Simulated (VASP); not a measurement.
Consider the following.

```yaml
crystal:
  lattice:
    - [1.60347, -2.87428, 0.00000]
    - [1.60347, 2.87428, 0.00000]
    - [0.00000, 0.00000, 5.07220]
  atoms:
    - { symbol: Zr, position: [0.33333, 0.66667, 0.25000] }
    - { symbol: Zr, position: [0.67760, 0.34426, 0.75000] }
```

All values below come from PBE GGA, VASP's PBE PAW potentials (set 64) (plane waves; VASP 6.6.1). Numerical set-up: 400 eV cut-off, 12×12×7 Γ-centred mesh, first-order Methfessel-Paxton smearing of 0.10 eV, potentials Zr_sv.

**Question.** What does the run give for the energy per atom (σ→0), largest force, band gap (on the k-mesh) with the smallest direct gap where there is one?

**Answer.** 
The band gap (on the k-mesh) is none (metal, semimetal or under 0.01 eV) and the energy per atom (σ→0) is -8.510 eV/atom. The largest force is 0.066 eV/Å.

Total energies compare only between runs with the same potentials, cut-off and functional.

The compound is Zr in the hcp structure. The cell was not relaxed at this level, atoms are displaced from their ideal sites.
